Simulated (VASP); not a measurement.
Here is the system:

```
CELL_PARAMETERS angstrom
      0.00000     3.00571     3.00571
      3.00571     0.00000     3.00571
      3.00571     3.00571     0.00000
ATOMIC_POSITIONS crystal
  Cd 0.00000 0.00000 0.00000
  Se 0.25000 0.25000 0.25000
```

Calculation: LDA (Ceperley-Alder, Perdew-Zunger), VASP's LDA PAW potentials (set 64) (plane waves; VASP). Settings: 480 eV cut-off, 10×10×10 Γ-centred mesh, Gaussian smearing of 0.050 eV, potentials Cd Se.

Each row applies one change to this cell, which was relaxed at other settings and keeps the small stress of the first row; at a fixed cut-off the stress holds a Pulay part, so it need not integrate to ΔE exactly. Stress is in GPa, positive when the cell is compressed; gaps are those on the k-mesh, and 0.00 means metallic.

```tsv
change	ΔE (meV/atom)	σxx	σyy	σzz	largest shear component, with its sign (GPa)	gap (eV)
none	0.0	0.35	0.35	0.35	0.00	0.44
biaxial strain of +0.5 % in the xy plane	-0.1	-0.26	-0.26	-0.17	0.00	0.40
biaxial strain of -0.5 % in the xy plane	1.2	0.99	0.99	0.90	0.00	0.45
biaxial strain of +1.0 % in the xy plane	0.8	-0.85	-0.85	-0.66	0.00	0.37
biaxial strain of -1.0 % in the xy plane	3.5	1.66	1.66	1.49	0.00	0.46
biaxial strain of +1.5 % in the xy plane	2.6	-1.40	-1.40	-1.12	0.00	0.34
biaxial strain of -1.5 % in the xy plane	6.9	2.36	2.36	2.11	0.00	0.48
biaxial strain of +2.0 % in the xy plane	…	…	…	…	…	…
biaxial strain of -2.0 % in the xy plane	11.5	3.09	3.09	2.76	0.00	0.49
biaxial strain of +2.5 % in the xy plane	…	…	…	…	…	…
biaxial strain of -2.5 % in the xy plane	17.3	3.85	3.85	3.46	0.00	0.51
biaxial strain of +3.0 % in the xy plane	13.8	-2.93	-2.93	-2.33	0.00	0.25
biaxial strain of -3.0 % in the xy plane	24.4	4.65	4.65	4.20	0.00	0.52
```

### Question
What belongs in the gaps?

### Answer

- biaxial strain of +2.5 % in the xy plane, ΔE (meV/atom): 9.2
- biaxial strain of +2.5 % in the xy plane, σxx: -2.45
- biaxial strain of +2.5 % in the xy plane, σyy: -2.45
- biaxial strain of +2.5 % in the xy plane, σzz: -1.95
- biaxial strain of +2.5 % in the xy plane, largest shear component, with its sign (GPa): 0.00
- biaxial strain of +2.5 % in the xy plane, gap (eV): 0.28
- biaxial strain of +2.0 % in the xy plane, ΔE (meV/atom): 5.5
- biaxial strain of +2.0 % in the xy plane, σxx: -1.94
- biaxial strain of +2.0 % in the xy plane, σyy: -1.94
- biaxial strain of +2.0 % in the xy plane, σzz: -1.55
- biaxial strain of +2.0 % in the xy plane, largest shear component, with its sign (GPa): 0.00
- biaxial strain of +2.0 % in the xy plane, gap (eV): 0.31

Failed runs are left out, and for metals the shear rows, which the mesh's noise covers.

The compound is CdSe in the zinc blende structure, whereas wurtzite is the usual form.
